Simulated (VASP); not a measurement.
VASP runs on Mo₂N (space group I4_1/amd) share one base input (LDA (Ceperley-Alder, Perdew-Zunger), plane waves, VASP's LDA PAW potentials (set 64)) and change the settings named in each case.

KPOINTS:
```
kpoints
0
Gamma
  7 7 7
0 0 0
```

### INCAR
```
SYSTEM=Mo2N
LASPH=.TRUE.   ! aspherical one-centre terms
LREAL=.FALSE.
NELM=100   ! most electronic steps
SIGMA=0.1
ISIF=2
ENCUT=400
ALGO=Normal
LMAXMIX=4
LCHARG=.FALSE.
LWAVE=.FALSE.
PREC=Accurate
EDIFF=1E-6   ! SCF stop (eV)
ISMEAR=-1   ! Fermi-Dirac
```

File POSCAR:
```
Mo2N
4.0140460
 -0.5352796156   0.5352796156   1.0000000000
  0.5352796156  -0.5352796156   1.0000000000
  0.5352796156   0.5352796156  -1.0000000000
Mo N
4 2
Cartesian
  0.0000000000   0.5352796156   0.9739200000
 -0.0000000000   0.0000000000   0.4739200000
 -0.0000000000   0.0000000000   1.5260800000
 -0.0000000000   0.5352796156   0.0260800000
  0.5352796156   0.0000000000   0.5000000000
  0.0000000000   0.0000000000   1.0000000000
```

POTCAR, in this order: Mo_sv N (LDA.64 set). Program: vasp_std.

```tsv
change	E(σ→0) (eV/atom)	pressure (GPa)	largest force (eV/Å)	−TS (eV)
base run	-11.5283	-21.80	0.395	-0.1419
GGA = PS, POTCAR Mo_sv N (PBE.64 set)	-11.0971	-17.45	0.323	-0.1414
GGA_COMPAT = .FALSE., LNONCOLLINEAR = .TRUE., LSORBIT = .TRUE., MAGMOM = 0.0 0.0 0.0 0.0 0.0 0.0 0.0 0.0 0.0 0.0 0.0 0.0 0.0 0.0 0.0 0.0 0.0 0.0, program vasp_ncl	-11.5973	-21.72	0.391	-0.1416
KPOINTS 3×3×3 Γ-centred mesh	-11.5302	-22.17	0.421	-0.0867
```
 Energies of different potentials or functionals have different zeros.  At 400 eV the pressure can carry a Pulay error.

Left out are runs that ran out of time, are held back, or changed the cell or the kind of run, fixed moments of cells without a moment, rows past the twelfth, gaps on odd meshes, pressures of charged cells and columns that move by less than the noise.

The structure comes from a computed database's Mo2N entry (I4_1/amd); how it stands against other phases isn't given here. The cell was not relaxed at this level, forces remain on its atoms, its lattice was scaled by up to 2.5 %.
